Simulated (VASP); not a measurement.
Runs of VASP 6.6.1 on SiSO. The cell holds a slab with vacuum, 3 atoms: a = 2.992 Å, b = 2.992 Å, c = 32.000 Å, α = 90.00°, β = 90.00°, γ = 120.00°. The cell was built by a generator and needn't be a form met in nature.

```tsv
task	cell	k mesh	smearing	gap on the mesh (eV)	largest force (eV/Å)
single point	P3m1, 82.71 Å³/atom	12 × 12 × 1	gaussian 0.02 eV	1.25	0.05
relaxation of the atoms	atoms relaxed from: strain along x +0.050, atoms relaxed	12 × 12 × 1	gaussian 0.02 eV	1.27	-
single point	strain along x +0.050, atoms relaxed	12 × 12 × 1	gaussian 0.02 eV	1.25	0.05
single point	P3m1, 66.72 Å³/atom	9 × 9 × 1	gaussian 0.1 eV	(a)	13.82
single point	P3m1, 82.71 Å³/atom	9 × 9 × 1	gaussian 0.1 eV	1.25	0.05
```

Alike in all rows: level PBE+D3(BJ); potentials or basis VASP PAW PBE potentials, release 64 (Si, O, S); no spin polarisation; cutoff (eV) 520.

Estimate the missing entries.

(a) 2.39.

A k mesh can miss the band edges.

Timing: 5 timed runs behind this (inputs of 3 atoms) took 32 s to 6.9 min of wall time each (median 42 s), on one MPI rank of Intel Xeon 6975P-C (Granite Rapids). The hosts were shared, so the times are rough.
